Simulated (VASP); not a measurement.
A convergence study with VASP on CeO2 (fluorite): a few settings are varied, all else stays as given below, so the limit is that of these other settings. The cell's lengths are 1 % over those of the tabulated start and one atom is moved, so it is off equilibrium.

```xyz
3
Lattice="0.0000 2.7321 2.7321 2.7321 0.0000 2.7321 2.7321 2.7321 0.0000" Properties=species:S:1:pos:R:3 pbc="T T T"
Ce     0.0000     0.0000     0.0000
O      1.3660     1.3660     1.3660
O      4.1587     4.0981     4.0981
```

Computed with PBEsol GGA, VASP's PBE PAW potentials (set 64) (plane waves; VASP 6.6.1). The last row used: 900 eV cut-off, 6×6×6 Γ-centred mesh, Gaussian smearing of 0.050 eV, potentials Ce O_h.

Energies of different potentials or hybrids have different zeros. Ce_3 is a potential for trivalent cerium, with one 4f electron frozen in the core. It can't describe the Ce(IV) of CeO2, so its pressures and forces converge to those of a wrong valence state.

| setting | E (eV/atom) | pressure (GPa) | largest force (eV/Å) | plane waves |
|---|---|---|---|---|
| ENCUT = 300, POTCAR Ce O | -9.2459 | -43.64 | 0.346 | 531 |
| ENCUT = 400, POTCAR Ce O | -9.1810 | -11.40 | 0.399 | 754 |
| ENCUT = 520, POTCAR Ce O | -9.1681 | -6.36 | 0.392 | 1113 |
| ENCUT = 700, POTCAR Ce O | -9.1708 | -6.47 | 0.392 | 1736 |
| ENCUT = 900, POTCAR Ce O | -9.1693 | -6.20 | 0.392 | 2529 |
| ENCUT = 300, POTCAR Ce_3 O | -7.6692 | -16.01 | 0.499 | 531 |
| ENCUT = 400, POTCAR Ce_3 O | -7.6076 | 16.42 | 0.533 | 754 |
| ENCUT = 520, POTCAR Ce_3 O | -7.5991 | 21.48 | 0.529 | 1113 |
| ENCUT = 700, POTCAR Ce_3 O | -7.6016 | 21.32 | 0.529 | 1736 |
| ENCUT = 900, POTCAR Ce_3 O | -7.6020 | 21.58 | 0.529 | 2529 |
| ENCUT = 300, POTCAR Ce_h O | -9.2439 | -44.12 | 0.360 | 531 |
| ENCUT = 400, POTCAR Ce_h O | -9.1792 | -11.54 | 0.399 | 754 |
| ENCUT = 700, POTCAR Ce_h O | -9.1718 | -6.47 | 0.392 | 1736 |
| ENCUT = 900, POTCAR Ce_h O | -9.1712 | -6.20 | 0.392 | 2529 |
| ENCUT = 300, POTCAR Ce O_s | -9.1697 | -7.95 | 0.393 | 531 |
| ENCUT = 400, POTCAR Ce O_s | -9.1680 | -6.54 | 0.394 | 754 |
| ENCUT = 520, POTCAR Ce O_s | -9.1678 | -6.34 | 0.394 | 1113 |
| ENCUT = 700, POTCAR Ce O_s | -9.1679 | -6.11 | 0.394 | 1736 |
| ENCUT = 900, POTCAR Ce O_s | ___ | ___ | 0.394 | 2529 |
| ENCUT = 300, POTCAR Ce O_h | -8.2431 | -202.27 | 0.249 | 531 |
| ENCUT = 400, POTCAR Ce O_h | ___ | ___ | ___ | 754 |
| ENCUT = 520, POTCAR Ce O_h | -8.9905 | -62.28 | 0.367 | 1113 |
| ENCUT = 700, POTCAR Ce O_h | -9.1545 | -16.54 | 0.385 | 1736 |
| ENCUT = 900, POTCAR Ce O_h | -9.1702 | -6.74 | 0.392 | 2529 |

### Question
Complete the blanks.

### Answer

- ENCUT = 900, POTCAR Ce O_s, E (eV/atom): -9.1663
- ENCUT = 900, POTCAR Ce O_s, pressure (GPa): -6.10
- ENCUT = 400, POTCAR Ce O_h, E (eV/atom): -8.5590
- ENCUT = 400, POTCAR Ce O_h, pressure (GPa): -133.56
- ENCUT = 400, POTCAR Ce O_h, largest force (eV/Å): 0.526

Left out are rungs that failed or repeat a setting and relaxations that didn't move; long series are thinned to 24 rows.

The compound is CeO2 in the fluorite structure. The cell was not relaxed at this level, it is distorted from the ideal structure. The run is not spin-polarised, so no magnetic state was tried.
